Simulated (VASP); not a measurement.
OSZICAR of a VASP run on PbO₂ (space group P4_2/mnm):

### OSZICAR
```
       N       E                     dE             d eps       ncg     rms          rms(c)
DAV:   1     0.630336932523E+03    0.63034E+03   -0.22770E+04   558   0.172E+03
DAV:   2     0.417844433237E+02   -0.58855E+03   -0.56749E+03   621   0.498E+02
DAV:   3    -0.346399590920E+02   -0.76424E+02   -0.75475E+02   711   0.211E+02
DAV:   4    -0.372039250219E+02   -0.25640E+01   -0.25587E+01   673   0.426E+01
DAV:   5    -0.373190903150E+02   -0.11517E+00   -0.11515E+00   767   0.824E+00    0.141E+01
DAV:   6    -0.314426547999E+02    0.58764E+01   -0.24250E+01   857   0.590E+01    0.427E+00
DAV:   7    -0.315093638407E+02   -0.66709E-01   -0.17133E+00   586   0.963E+00    0.275E+00
DAV:   8    -0.315066258716E+02    0.27380E-02   -0.42095E-01   863   0.762E+00    0.113E+00
DAV:   9    -0.314783845278E+02    0.28241E-01   -0.11552E-01   918   0.467E+00    0.127E-01
DAV:  10    -0.314796600438E+02   -0.12755E-02   -0.89921E-03   702   0.649E-01    0.106E-01
DAV:  11    -0.314796598711E+02    0.17270E-06   -0.45968E-04   855   0.271E-01    0.276E-02
DAV:  12    -0.314796535637E+02    0.63074E-05   -0.57862E-05   860   0.898E-02    0.725E-03
DAV:  13    -0.314796525001E+02    0.10637E-05   -0.84867E-06   799   0.350E-02    0.232E-03
DAV:  14    -0.314796529425E+02   -0.44246E-06   -0.13231E-06   483   0.113E-02
   1 F= -.31479653E+02 E0= -.31477922E+02  d E =-.346187E-02
```

Question: Which electronic solver shows in the log?

Answer: It is blocked Davidson (ALGO = Normal, or the opening steps of other solvers). The INCAR had ALGO = Normal.

Question: Can the final energy be trusted as converged?

Answer: Only in the electronic loop, which converged; that doesn't show convergence in the k-mesh. The run had EDIFF = 1E-6, NELM = 100 (PBE GGA, plane waves, VASP's PBE PAW potentials (set 64)).

The structure comes from a computed database's PbO2 entry; how it stands against other phases isn't given here. The cell was scaled and not relaxed at this level: it is compressed, with a computed pressure of about 13 GPa. The k-mesh is coarse (spacing up to 0.43 per Å, 2π included), so the numbers may not be converged in it. The run is one of a series of settings (KPOINTS 3×3×5 Γ-centred mesh against the base run), some of them coarse on purpose.
